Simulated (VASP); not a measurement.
# ZrSi2 with r2SCAN + rVV10: from relaxation to properties, part 5 of 6

What structure does ZrSi2 take at this level, and what are its properties? The start is a cell from a database of measured crystal structures.

VASP 6.6.1; r2SCAN with rVV10; plane waves and PAW (Zr_sv, Si).

So far. Step 4 (Band structure (r2SCAN + rVV10)): There is no gap at this level. Step 5 (Density of states (r2SCAN + rVV10)): The finer mesh and the other smearing move the Fermi level by +0.08 eV from the 7×8×8 run, one measure of the sampling error in the zero of the bands above. Of the states within 0.3 eV of the Fermi level, the largest shares in the PAW spheres are Zr d 37 % and Si p 13 %. The relaxed cell has a, b, c = 3.683, 14.836, 3.658 Å (conventional setting).

The database entry behind the starting cell differs from later determinations by our own check (a about 0.3 % long), so it need not match the best structure at ambient conditions.

## Step 6: Field gradients at the nuclei (r2SCAN + rVV10)

Field gradients probe how far the charge around each nucleus departs from cubic symmetry; LASPH keeps the non-spherical terms inside the spheres.

INCAR

```
SYSTEM = ZrSi2
PREC = Accurate
ENCUT = 400
EDIFF = 1E-07
NELM = 100
ISMEAR = 0
SIGMA = 0.05
LREAL = .FALSE.
ALGO = Normal
METAGGA = R2SCAN
LUSE_VDW = .TRUE.
IVDW_NL = 2
BPARAM = 11.95
CPARAM = 0.0093
LASPH = .TRUE.
NBANDS = 26
LORBIT = 11
LWAVE = .FALSE.
LCHARG = .FALSE.
KPAR = 4
LEFG = .TRUE.
```

POSCAR

```
ZrSi2
1.0
    0.0000000000      0.0000000000     -3.6583043904
   -3.6830251980      0.0000000000      0.0000000000
   -1.8415125990      7.4180936140      0.0000000000
Zr Si
2 4
Direct
    0.7500000000      0.8939875524      0.2120248951
    0.2500000000      0.1060124476      0.7879751049
    0.7500000000      0.5518344567      0.8963310865
    0.2500000000      0.4481655433      0.1036689135
    0.7500000000      0.2502193967      0.4995612066
    0.2500000000      0.7497806033      0.5004387934
```

KPOINTS

```
Automatic mesh
0
Gamma
7 8 8
0 0 0
```

The projector-augmented-wave data sets are Zr_sv and Si (PBE family, release 64).

Command:

```console
$ mpirun -np 4 vasp_std
```

Log:

```text
[... set-up lines as in an earlier step ...]
 entering main loop
       N       E                     dE             d eps       ncg     rms          rms(c)
Total rVV10 correction in eV:      0.5844641    45.4992893
Total rVV10 correction in eV:      0.5844641    45.4992893
Total rVV10 correction in eV:      0.5844641    45.4992893
Total rVV10 correction in eV:      0.5844641    45.4992893
DAV:   1     0.184895554207E+03    0.18490E+03   -0.17748E+04  4384   0.122E+03
DAV:   2    -0.763543239226E+02   -0.26125E+03   -0.25701E+03  5218   0.330E+02
DAV:   3    -0.978912686690E+02   -0.21537E+02   -0.21364E+02  8526   0.678E+01
DAV:   4    -0.987771478646E+02   -0.88588E+00   -0.88307E+00  5686   0.152E+01
DAV:   5    -0.988132824486E+02   -0.36135E-01   -0.36120E-01  7208   0.231E+00    0.274E+01
Total rVV10 correction in eV:      0.5651477    45.4992893
Total rVV10 correction in eV:      0.5651477    45.4992893
Total rVV10 correction in eV:      0.5651477    45.4992893
Total rVV10 correction in eV:      0.5651477    45.4992893
DAV:   6    -0.839698342433E+02    0.14843E+02   -0.10291E+01  6436   0.188E+01    0.956E+00
Total rVV10 correction in eV:      0.5584883    45.4992894
Total rVV10 correction in eV:      0.5584883    45.4992894
Total rVV10 correction in eV:      0.5584883    45.4992894
Total rVV10 correction in eV:      0.5584883    45.4992894
DAV:   7    -0.839497856906E+02    0.20049E-01   -0.11033E+00  5812   0.588E+00    0.329E+00
Total rVV10 correction in eV:      0.5585044    45.4992894
Total rVV10 correction in eV:      0.5585044    45.4992894
Total rVV10 correction in eV:      0.5585044    45.4992894
Total rVV10 correction in eV:      0.5585044    45.4992894
DAV:   8    -0.839748763844E+02   -0.25091E-01   -0.13066E-01  6736   0.166E+00    0.125E+00
Total rVV10 correction in eV:      0.5589256    45.4992894
Total rVV10 correction in eV:      0.5589256    45.4992894
Total rVV10 correction in eV:      0.5589256    45.4992894
Total rVV10 correction in eV:      0.5589256    45.4992894
DAV:   9    -0.839794832012E+02   -0.46068E-02   -0.12941E-02  5614   0.703E-01    0.284E-01
Total rVV10 correction in eV:      0.5592423    45.4992894
Total rVV10 correction in eV:      0.5592423    45.4992894
Total rVV10 correction in eV:      0.5592423    45.4992894
Total rVV10 correction in eV:      0.5592423    45.4992894
DAV:  10    -0.839799963439E+02   -0.51314E-03   -0.98308E-04  5844   0.229E-01    0.131E-01
Total rVV10 correction in eV:      0.5594906    45.4992894
Total rVV10 correction in eV:      0.5594906    45.4992894
Total rVV10 correction in eV:      0.5594906    45.4992894
Total rVV10 correction in eV:      0.5594906    45.4992894
DAV:  11    -0.839801592625E+02   -0.16292E-03   -0.21834E-04  6342   0.110E-01    0.338E-02
Total rVV10 correction in eV:      0.5595903    45.4992894
Total rVV10 correction in eV:      0.5595903    45.4992894
Total rVV10 correction in eV:      0.5595903    45.4992894
Total rVV10 correction in eV:      0.5595903    45.4992894
DAV:  12    -0.839801890742E+02   -0.29812E-04   -0.35895E-05  5862   0.432E-02    0.163E-02
Total rVV10 correction in eV:      0.5596400    45.4992894
Total rVV10 correction in eV:      0.5596400    45.4992894
Total rVV10 correction in eV:      0.5596400    45.4992894
Total rVV10 correction in eV:      0.5596400    45.4992894
DAV:  13    -0.839801913806E+02   -0.23064E-05   -0.53520E-06  6158   0.156E-02    0.348E-03
Total rVV10 correction in eV:      0.5596395    45.4992894
Total rVV10 correction in eV:      0.5596395    45.4992894
Total rVV10 correction in eV:      0.5596395    45.4992894
Total rVV10 correction in eV:      0.5596395    45.4992894
DAV:  14    -0.839801909144E+02    0.46623E-06   -0.23201E-07  4590   0.293E-03    0.981E-04
Total rVV10 correction in eV:      0.5596422    45.4992894
Total rVV10 correction in eV:      0.5596422    45.4992894
Total rVV10 correction in eV:      0.5596422    45.4992894
Total rVV10 correction in eV:      0.5596422    45.4992894
DAV:  15    -0.839801909311E+02   -0.16726E-07   -0.36585E-08  3210   0.136E-03
Total rVV10 correction in eV:      0.5596424    45.4992894
Total rVV10 correction in eV:      0.5596424    45.4992894
Total rVV10 correction in eV:      0.5596424    45.4992894
Total rVV10 correction in eV:      0.5596424    45.4992894
Total rVV10 correction in eV:      0.5596420    45.4992894
Total rVV10 correction in eV:      0.5596420    45.4992894
Total rVV10 correction in eV:      0.5596420    45.4992894
Total rVV10 correction in eV:      0.5596420    45.4992894
ion   1
     0.0000000    -0.0000000    -0.0000000     0.6603082     0.0000000     0.4431711
     0.0000523    -0.0000000    -0.0000000     0.6603082     0.0000000     0.4431711
     0.0000720    -0.0000000    -0.0000000     0.6603082     0.0000000     0.4431711
     0.0000992    -0.0000000    -0.0000000     0.6603082     0.0000000     0.4431711
     0.0001366    -0.0000000    -0.0000000     0.6603082     0.0000000     0.4431711

     0.0000000    -0.0000000    -0.0000000     8.0128284    -0.0000000    -3.1686594
     0.0000523    -0.0000000    -0.0000000     8.0125835    -0.0000000    -3.1683218
     0.0000720    -0.0000000    -0.0000000     8.0124519    -0.0000000    -3.1681414
     0.0000992    -0.0000000    -0.0000000     8.0122420    -0.0000000    -3.1678540
     0.0001366    -0.0000000    -0.0000000     8.0119088    -0.0000000    -3.1673987

ion   2
     0.0000000    -0.0000000     0.0000000     0.6603082     0.0000000     0.4431711
     0.0000523    -0.0000000     0.0000000     0.6603082     0.0000000     0.4431711
     0.0000720    -0.0000000     0.0000000     0.6603082     0.0000000     0.4431711
     0.0000992    -0.0000000     0.0000000     0.6603082     0.0000000     0.4431711
     0.0001366    -0.0000000     0.0000000     0.6603082     0.0000000     0.4431711

     0.0000000    -0.0000000     0.0000000     8.0128284    -0.0000000    -3.1686594
     0.0000523    -0.0000000     0.0000000     8.0125835    -0.0000000    -3.1683218
     0.0000720    -0.0000000     0.0000000     8.0124519    -0.0000000    -3.1681414
     0.0000992    -0.0000000     0.0000000     8.0122420    -0.0000000    -3.1678540
     0.0001366    -0.0000000     0.0000000     8.0119088    -0.0000000    -3.1673987

ion   3
     0.0000000    -0.0000000    -0.0000000     1.2453577    -0.0000000     1.6380022
     0.0000353    -0.0000000    -0.0000000     1.2453577    -0.0000000     1.6380022
     0.0000487    -0.0000000    -0.0000000     1.2453577    -0.0000000     1.6380022
     0.0000670    -0.0000000    -0.0000000     1.2453577    -0.0000000     1.6380022
     0.0000923    -0.0000000    -0.0000000     1.2453577    -0.0000000     1.6380022

     0.0000000    -0.0000000    -0.0000000     8.5522836     0.0000000    28.1419071
     0.0000353    -0.0000000    -0.0000000     8.5522702     0.0000000    28.1418578
     0.0000487    -0.0000000    -0.0000000     8.5522620     0.0000000    28.1418273
     0.0000670    -0.0000000    -0.0000000     8.5522483     0.0000000    28.1417765
     0.0000923    -0.0000000    -0.0000000     8.5522256     0.0000000    28.1416923

ion   4
     0.0000000    -0.0000000    -0.0000000     1.2453577    -0.0000000     1.6380022
     0.0000353    -0.0000000    -0.0000000     1.2453577    -0.0000000     1.6380022
     0.0000487    -0.0000000    -0.0000000     1.2453577    -0.0000000     1.6380022
     0.0000670    -0.0000000    -0.0000000     1.2453577    -0.0000000     1.6380022
     0.0000923    -0.0000000    -0.0000000     1.2453577    -0.0000000     1.6380022

     0.0000000    -0.0000000    -0.0000000     8.5522836     0.0000000    28.1419071
     0.0000353    -0.0000000    -0.0000000     8.5522702     0.0000000    28.1418578
     0.0000487    -0.0000000    -0.0000000     8.5522620     0.0000000    28.1418273
     0.0000670    -0.0000000    -0.0000000     8.5522483     0.0000000    28.1417765
     0.0000923    -0.0000000    -0.0000000     8.5522256     0.0000000    28.1416923

ion   5
     0.0000000    -0.0000000    -0.0000000    -0.8534949     0.0000000    -1.5668570
     0.0000353    -0.0000000    -0.0000000    -0.8534949     0.0000000    -1.5668570
     0.0000487    -0.0000000    -0.0000000    -0.8534949     0.0000000    -1.5668570
     0.0000670    -0.0000000    -0.0000000    -0.8534949     0.0000000    -1.5668570
     0.0000923    -0.0000000    -0.0000000    -0.8534949     0.0000000    -1.5668570

     0.0000000    -0.0000000    -0.0000000   -17.0324599     0.0000000   -31.3099035
     0.0000353    -0.0000000    -0.0000000   -17.0324297     0.0000000   -31.3098480
     0.0000487    -0.0000000    -0.0000000   -17.0324110     0.0000000   -31.3098137
     0.0000670    -0.0000000    -0.0000000   -17.0323799     0.0000000   -31.3097565
     0.0000923    -0.0000000    -0.0000000   -17.0323284     0.0000000   -31.3096618

ion   6
     0.0000000    -0.0000000     0.0000000    -0.8534949     0.0000000    -1.5668570
     0.0000353    -0.0000000     0.0000000    -0.8534949     0.0000000    -1.5668570
     0.0000487    -0.0000000     0.0000000    -0.8534949     0.0000000    -1.5668570
     0.0000670    -0.0000000     0.0000000    -0.8534949     0.0000000    -1.5668570
     0.0000923    -0.0000000     0.0000000    -0.8534949     0.0000000    -1.5668570

     0.0000000    -0.0000000     0.0000000   -17.0324599     0.0000000   -31.3099035
     0.0000353    -0.0000000     0.0000000   -17.0324297     0.0000000   -31.3098480
     0.0000487    -0.0000000     0.0000000   -17.0324110     0.0000000   -31.3098137
     0.0000670    -0.0000000     0.0000000   -17.0323799     0.0000000   -31.3097565
     0.0000923    -0.0000000     0.0000000   -17.0323284     0.0000000   -31.3096618

   1 F= -.83980191E+02 E0= -.83978720E+02  d E =-.294187E-02
```

Run time: 63 s. Hardware: 4 MPI ranks of Intel Xeon 6975P-C (Granite Rapids), shared host; peak memory 1.5 GiB.

Parts of OUTCAR (step 6):

```text
   k-points           NKPTS =     84   k-points in BZ     NKDIM =     84   number of bands    NBANDS=     26

   NELECT =      40.0000    total number of electrons

 E-fermi :  10.1149

 k-point     1 :       0.0000    0.0000    0.0000
  band No.  band energies     occupation
    ...
     15       7.1415      2.00000
     16       7.4843      2.00000
     17       7.4873      2.00000
     18       7.5918      2.00000
     19       7.6656      2.00000
     20      10.1507      0.31123
     21      11.3800      0.00000
     22      11.6053      0.00000
     23      11.6326      0.00000
     24      11.8905      0.00000
    ...

  Total       -0.1168876     -0.0773273      0.1645733      0.0000000      0.0000000      0.0000000
  in kB       -1.8737096     -1.2395566      2.6381106      0.0000000      0.0000000      0.0000000
  external PRESSURE =      -0.1583852 kB  Pullay stress =       0.0000000 kB

 POSITION                                       TOTAL-FORCE (eV/Angst)
 -----------------------------------------------------------------------------------
     -3.68303      1.57282     -2.74373         0.000000     -0.026079      0.000000
     -1.84151      5.84527     -0.91458        -0.000000      0.026079     -0.000000
     -3.68303      6.64907     -2.74373        -0.000000     -0.001784      0.000000
     -1.84151      0.76903     -0.91458         0.000000      0.001784     -0.000000
     -1.84151      3.70579     -2.74373         0.000000     -0.001572      0.000000
     -3.68303      3.71230     -0.91458        -0.000000      0.001572     -0.000000
 -----------------------------------------------------------------------------------
    total drift:                               -0.000000      0.000000     -0.000000

  FREE ENERGIE OF THE ION-ELECTRON SYSTEM (eV)
  ---------------------------------------------------
  free  energy   TOTEN  =       -83.9801909311 eV

  energy  without entropy=      -83.9772490622  energy(sigma->0) =      -83.97872000

 Electric field gradients after diagonalization (V/A^2)
 (convention: |V_zz| > |V_xx| > |V_yy|)
----------------------------------------------------------------------
 ion       V_xx      V_yy      V_zz     asymmetry (V_yy - V_xx)/ V_zz
----------------------------------------------------------------------
   1       8.824     1.345   -10.170       0.735
   2       8.824     1.345   -10.170       0.735
   3     -25.897   -10.681    36.578       0.416
   4     -25.897   -10.681    36.578       0.416
   5      23.483    21.470   -44.953       0.045
   6      23.483    21.470   -44.953       0.045
----------------------------------------------------------------------

[... 10 parts as in an earlier step ...]

[... 6 further parts left out ...]
```

Numbers from this step:

```
bands                : 26
irreducible k-points : 84
free energy (TOTEN)  : -83.9802 eV
Fermi energy         : 10.11 eV
pressure             : -0.01584 GPa
```

Electric field gradients, by row:

```csv
atom,Vxx (V/Å²),Vyy (V/Å²),Vzz (V/Å²),asymmetry
Zr1,8.824,1.345,-10.17,0.735
Zr2,8.824,1.345,-10.17,0.735
Si3,-25.9,-10.68,36.58,0.416
Si4,-25.9,-10.68,36.58,0.416
Si5,23.48,21.47,-44.95,0.045
Si6,23.48,21.47,-44.95,0.045
```

The largest gradient, -44.95 V/Å², sits on Si5 and like sites; the stable nuclei of Si have no quadrupole moment in their ground state, so NMR and NQR don't see it.

[end of part 5 of 6]

[Lines on the potential files, build, host, timing and source positions are cut from VASP's logs without a mark.]

[Logs are printed without paths, hosts, clocks, repeated set-up lines and the standing remarks that a program may print on its own settings, such as how far it seeks lower states.]

[Hosts, paths, dates, database ids (printed as entryN), source tags and the programs' standing remarks are cut or masked in the printed files.]

[A measured line is paired with the nearest computed mode of its activity, which favours agreement.]

[In band tables of VASP the shares of atoms and orbitals are scaled to a sum of 1 inside the atoms' spheres.]
